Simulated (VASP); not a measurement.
# AsH3 (AsH3 molecule) in VASP: further runs

AsH3 (AsH3 molecule) is run at these levels: HSE06; tasks: single point, relaxation of the atoms.

All numbers are computed with VASP 6.6.1; they aren't measurements. Logs are shortened: lines on timing, memory, paths and dates and some standing lists are left out, and cuts for length are marked.

### 1 The cell of the first run

The cell holds a molecule in a box, 4 atoms: a = 11.000 Å, b = 11.500 Å, c = 12.000 Å, α = 90.00°, β = 90.00°, γ = 90.00°.

### 2 Single point, HSE06

File POSCAR:

```
AsH3
1.0
   11.0000000000      0.0000000000      0.0000000000
    0.0000000000     11.5000000000      0.0000000000
    0.0000000000      0.0000000000     12.0000000000
As H
1 3
Direct
    0.5000000000      0.5000001115      0.5530391194
    0.5000000000      0.6094575484      0.4823198621
    0.5991017496      0.4452711700      0.4823200093
    0.4008982504      0.4452711700      0.4823200093
```

File INCAR.step1:

```
PREC = Accurate
ENCUT = 520
EDIFF = 1E-5
ISMEAR = 0
SIGMA = 0.01
LREAL = F
LASPH = T
NELM = 100
ALGO = Normal
ISIF = 2
LWAVE = T
LCHARG = F
NBANDS = 12
GGA = PE
LUSENCCL = F
```

File INCAR.step2:

```
PREC = Accurate
ENCUT = 520
EDIFF = 1E-6
ISMEAR = 0
SIGMA = 0.01
LREAL = F
LASPH = T
NELM = 100
ALGO = Normal
ISIF = 2
LWAVE = F
LCHARG = F
GGA = PE
LHFCALC = T
HFSCREEN = 0.2079
PRECFOCK = Normal
NBANDS = 12
ISTART = 1
LUSENCCL = F
```

File KPOINTS:

```
Automatic mesh
0
Gamma
  1 1 1
```

Potentials or basis: VASP PAW PBE potentials, release 64 (As, H).

Launch:

```bash
cat potpaw_PBE.64/As/POTCAR potpaw_PBE.64/H/POTCAR > POTCAR
cp INCAR.step1 INCAR
mpirun -np 1 vasp_gam > vasp.out
cp INCAR.step2 INCAR
mpirun -np 1 vasp_gam > vasp.out
```

OUTCAR:

```text
PREC = Accurate
   ENCUT = 520
   EDIFF = 1E-6
   ISMEAR = 0
   LREAL = F
   LASPH = T
   NELM = 100
   ISIF = 2
   GGA = PE
   LHFCALC = T
   HFSCREEN = 0.2079
   PRECFOCK = Normal
   ISTART = 1

 ion  position               nearest neighbor table
   1  0.500  0.500  0.553-   2 1.52   3 1.52   4 1.52
   2  0.500  0.609  0.482-   1 1.52
   3  0.599  0.445  0.482-   1 1.52
   4  0.401  0.445  0.482-   1 1.52

  LATTYP: Found a simple orthorhombic cell.
 ALAT       =    11.0000000000
 B/A-ratio  =     1.0454545455
 C/A-ratio  =     1.0909090909

  Lattice vectors:

 A1 = (  11.0000000000,   0.0000000000,   0.0000000000)
 A2 = (   0.0000000000,  11.5000000000,   0.0000000000)
 A3 = (   0.0000000000,   0.0000000000,  12.0000000000)

Analysis of symmetry for initial positions (statically):
=====================================================================
 Subroutine PRICEL returns:
 Original cell was already a primitive cell.

 Routine SETGRP: Setting up the symmetry group for a
 simple orthorhombic supercell.

 Subroutine GETGRP returns: Found  2 space group operations
 (whereof  2 operations were pure point group operations)
 out of a pool of  8 trial point group operations.

The static configuration has the point symmetry C_1h.

Analysis of symmetry for dynamics (positions and initial velocities):
=====================================================================
 Subroutine PRICEL returns:
 Original cell was already a primitive cell.

 Routine SETGRP: Setting up the symmetry group for a
 simple orthorhombic supercell.

 Subroutine GETGRP returns: Found  2 space group operations
 (whereof  2 operations were pure point group operations)
 out of a pool of  8 trial point group operations.

The dynamic configuration has the point symmetry C_1h.

 Subroutine INISYM returns: Found  2 space group operations
 (whereof  2 operations are pure point group operations),
 and found     1 'primitive' translations

----------------------------------------------------------------------------------------

                                     Primitive cell

  volume of cell :    1518.0000
[... 74 lines left out ...]
   NFREE  =      0    steps in history (QN), initial steepest desc. (CG)
   ISIF   =      2    stress and relaxation
   ISYM   =      3    0-nonsym 1-usesym 2-fastsym
   POTIM  = 0.5000    time-step for ionic-motion
   TEBEG  =    0.0;   TEEND  =   0.0 temperature during run
   PSTRESS=    0.0 pullay stress
   NELECT =       8.0000    total number of electrons
   NUPDOWN=      -1.0000    fix difference up-down
   EMIN   =  10.00;   EMAX   =-10.00  energy-range for DOS
   EFERMI =   0.00;   METHOD = LEGACY
   ISMEAR =     0;   SIGMA  =   0.01  broadening in eV -4-tet -1-fermi 0-gaus
   EFERMI_NEDOS =   21; number of points for ismear=-14 and -15
   IALGO  =     38    algorithm
   IMIX   =      1    mixing-type and parameters
     AMIX     =   0.40;   BMIX     =  1.00
     AMIX_MAG =   1.60;   BMIX_MAG =  1.00
  volume/ion in A,a.u.               =     379.50      2560.99
  Fermi-wavevector in a.u.,A,eV,Ry     =   0.284892  0.538369  1.104299  0.081164
  Thomas-Fermi vector in A             =   1.138136
   LORBIT       =      0    0 simple, 1 ext, 2 COOP (PROOUT), +10 PAW based schemes
   GGA     = PE    functional components
   LHFCALC =     T    Hartree Fock is set to
   PRECFOCK=normal    Normal, Fast or Accurate (Low or Medium for compatibility)
   ENCUT4O =  -1.0   cutoff for four orbital integrals eV
   NKREDX  =     1    reduce k-point grid by
   NKREDY  =     1    reduce k-point grid by
   NKREDZ  =     1    reduce k-point grid by
   AEXX    =    0.2500 exact exchange contribution
   HFSCREEN=    0.2079 screening length (either q_TF or 0.3 A-1)
   HFSCREENC=   0.2079 screening length for correlation (either q_TF or 0.3 A-1)
   ENCUTFOCK=  -1.0 apply spherical cutoff to Coloumb kernel
   IVDW    =     0    specifies the selected vdW correction
   LEPSILON=     F    determine dielectric tensor
   LRPA    =     F    only Hartree local field effects (RPA)
 non-spin polarized calculation
 Gauss-broadening in eV      SIGMA  =   0.01
  energy-cutoff  :      520.00
  volume of cell :     1518.00
 maximum number of plane-waves:     20458
 NGX is ok and might be reduce to    84
  NGX = 64; NGY = 70; NGZ = 70

 number of electron       7.9999999 magnetization

 Free energy of the ion-electron system (eV)
  ---------------------------------------------------
  ext. energy  EPLUGINS =         0.00000000
  ---------------------------------------------------
  free energy    TOTEN  =       -17.01754234 eV

  energy without entropy =      -17.01754234  energy(sigma->0) =      -17.01754234

 E-fermi :  -7.2624     XC(G=0):  -0.5797

 val. band max:       -7.3420106575   @ k =   0.0000   0.0000   0.0000
 cond. band min:      -0.5752310409   @ k =   0.0000   0.0000   0.0000
 fundamental gap:      6.7667796166
 Fermi energy:        -7.2623589427

 k-point     1 :       0.0000    0.0000    0.0000
  band No.  band energies     occupation
      1     -17.5540      2.00000
      2      -9.6873      2.00000
      3      -9.6871      2.00000
      4      -7.3420      2.00000
      5      -0.5752      0.00000
      6       0.1375      0.00000
      7       0.1767      0.00000
      8       0.6204      0.00000
      9       0.8317      0.00000
     10       0.8617      0.00000
     11       0.9331      0.00000
     12       0.9589      0.00000

------------------------ aborting loop because EDIFF is reached ----------------------------------------

  FORCE on cell =-STRESS in cart. coord.  units (eV):
  Direction    XX          YY          ZZ          XY          YZ          ZX
  --------------------------------------------------------------------------------------
  -------------------------------------------------------------------------------------
  Total       -0.0057162     -0.0023564      0.0119905      0.0000000     -0.0001092      0.0000000
  in kB       -0.0060332     -0.0024870      0.0126554      0.0000000     -0.0001153      0.0000000
  external PRESSURE =       0.0013784 kB  Pullay stress =       0.0000000 kB

 VOLUME and BASIS-vectors are now :
 -----------------------------------------------------------------------------
  energy-cutoff  :      520.00
  volume of cell :     1518.00
      direct lattice vectors                 reciprocal lattice vectors
    11.000000000  0.000000000  0.000000000     0.090909091  0.000000000  0.000000000
     0.000000000 11.500000000  0.000000000     0.000000000  0.086956522  0.000000000
     0.000000000  0.000000000 12.000000000     0.000000000  0.000000000  0.083333333

 POSITION                                       TOTAL-FORCE (eV/Angst)
 -----------------------------------------------------------------------------------
      5.50000      5.75000      6.63647         0.000000     -0.000105      0.060462
      5.50000      7.00876      5.78784         0.000000      0.020601     -0.020138
      6.59012      5.12062      5.78784         0.017898     -0.010248     -0.020162
      4.40988      5.12062      5.78784        -0.017898     -0.010248     -0.020162
 -----------------------------------------------------------------------------------
    total drift:                               -0.000000     -0.000013     -0.000159

  FREE ENERGIE OF THE ION-ELECTRON SYSTEM (eV)
  ---------------------------------------------------
  free  energy   TOTEN  =       -17.0175423404 eV

  energy  without entropy=      -17.0175423404  energy(sigma->0) =      -17.01754234
```

OUTCAR.step1:

```text
PREC = Accurate
   ENCUT = 520
   EDIFF = 1E-5
   ISMEAR = 0
   LREAL = F
[... 220 lines left out ...]
      5.50000      5.75000      6.63647         0.000000     -0.000035      0.648189
      5.50000      7.00876      5.78784         0.000000      0.249820     -0.216103
      6.59012      5.12062      5.78784         0.216303     -0.124892     -0.216043
      4.40988      5.12062      5.78784        -0.216303     -0.124892     -0.216043
 -----------------------------------------------------------------------------------
    total drift:                               -0.000000     -0.000002     -0.000146

  FREE ENERGIE OF THE ION-ELECTRON SYSTEM (eV)
  ---------------------------------------------------
  free  energy   TOTEN  =       -14.3886580827 eV

  energy  without entropy=      -14.3886580827  energy(sigma->0) =      -14.38865808
```

Run time: 62 s. Hardware: 1 × NVIDIA H100 80GB with 1 thread of Intel Xeon Platinum 8481C at 2.70GHz (Sapphire Rapids), shared host; peak memory 1.6 GiB.

Results:

```yaml
Free_energy: -17.0175 eV
Largest_force: 0.060 eV/Å
Gap_between_the_frontier_levels: 6.77 eV
```

Forces on the atoms (eV/Å):
```
As   0.000  0.000  0.060
H    0.000  0.021 -0.020
H    0.018 -0.010 -0.020
H   -0.018 -0.010 -0.020
```

Caveat: the PAW data sets were made with another functional, which shifts forces and pressure a little.

### 3 Relaxation of the atoms, HSE06

File POSCAR:

```
AsH3
1.0
   11.0000000000      0.0000000000      0.0000000000
    0.0000000000     11.5000000000      0.0000000000
    0.0000000000      0.0000000000     12.0000000000
As H
1 3
Direct
    0.5000000000      0.5000000000      0.5500030000
    0.5000000000      0.6117120000      0.4833320000
    0.6011430000      0.4441440000      0.4833320000
    0.3988570000      0.4441440000      0.4833320000
```

File INCAR.step1:

```
SYSTEM = AsH3
PREC = Accurate ; ENCUT = 520
EDIFF = 1E-5 ; ISMEAR = 0
SIGMA = 0.01 ; LREAL = .FALSE.
LASPH = .TRUE. ; NELM = 100
ALGO = Normal ; LWAVE = .TRUE.
LCHARG = .FALSE. ; GGA = PE
NBANDS = 12 ; LUSENCCL = .FALSE.
```

File INCAR.step2:

```
SYSTEM = AsH3
PREC = Accurate ; ENCUT = 520
EDIFF = 1E-6 ; ISMEAR = 0
SIGMA = 0.01 ; LREAL = .FALSE.
LASPH = .TRUE. ; NELM = 100
ALGO = Normal ; ISIF = 2
LWAVE = .FALSE. ; LCHARG = .FALSE.
GGA = PE ; LHFCALC = .TRUE.
HFSCREEN = 0.2079 ; PRECFOCK = Normal
IBRION = 2 ; NSW = 80
EDIFFG = -0.01 ; ISTART = 1
LUSENCCL = .FALSE.
```

File KPOINTS:

```
Automatic mesh
0
G
  1 1 1
  0 0 0
```

Potentials or basis: VASP PAW PBE potentials, release 64 (As, H).

Launch:

```bash
cat potpaw_PBE.64/As/POTCAR potpaw_PBE.64/H/POTCAR > POTCAR
cp INCAR.step1 INCAR
mpirun -np 1 vasp_gam > vasp.out
cp INCAR.step2 INCAR
mpirun -np 1 vasp_gam > vasp.out
```

Run time: 2.6 min. Hardware: 1 × NVIDIA H100 80GB with 1 thread of Intel Xeon Platinum 8481C at 2.70GHz (Sapphire Rapids), shared host; peak memory 1.6 GiB.

Results (log left out):

```
Free energy                     : -17.0176 eV
Energy gained by relaxing       : 3.8 meV/atom
Ionic steps                     : 9
Gap between the frontier levels : 6.77 eV
```

Forces on the atoms (eV/Å):
```
As   0.000  0.000  0.000
H    0.000 -0.003  0.000
H   -0.002  0.001  0.000
H    0.002  0.001  0.000
```

The path:
```
step  energy change (eV)  largest force (eV/Å)  pressure (GPa)
   1              0.0000                0.5467            0.01
   2             -0.0079                0.2348           -0.04
   3             -0.0082                0.2024           -0.03
   4             -0.0128                0.1223           -0.02
   5             -0.0152                0.0116            0.00
   6             -0.0153                0.0126           -0.01
   7             -0.0153                0.0127           -0.01
   8             -0.0153                0.0155            0.00
   9             -0.0153                0.0028            0.00
```

Final structure:
```
CELL_PARAMETERS angstrom
11.00000 0.00000 0.00000
0.00000 11.50000 0.00000
0.00000 0.00000 12.00000
ATOMIC_POSITIONS crystal
As 0.50000 0.50000 0.55318
H 0.50000 0.60951 0.48227
H 0.59915 0.44525 0.48227
H 0.40085 0.44525 0.48227
```

Levels at points of the mesh, in eV from the valence-band top:
| k point | band 1 | band 2 | band 3 | band 4 | band 5 | band 6 | band 7 | band 8 |
| --- | --- | --- | --- | --- | --- | --- | --- | --- |
| (0.00, 0.00, 0.00) | -10.20 | -2.33 | -2.33 | 0.00 | 6.77 | 7.48 | 7.52 | 7.97 |

Caveat: the PAW data sets were made with another functional, which shifts forces and pressure a little.
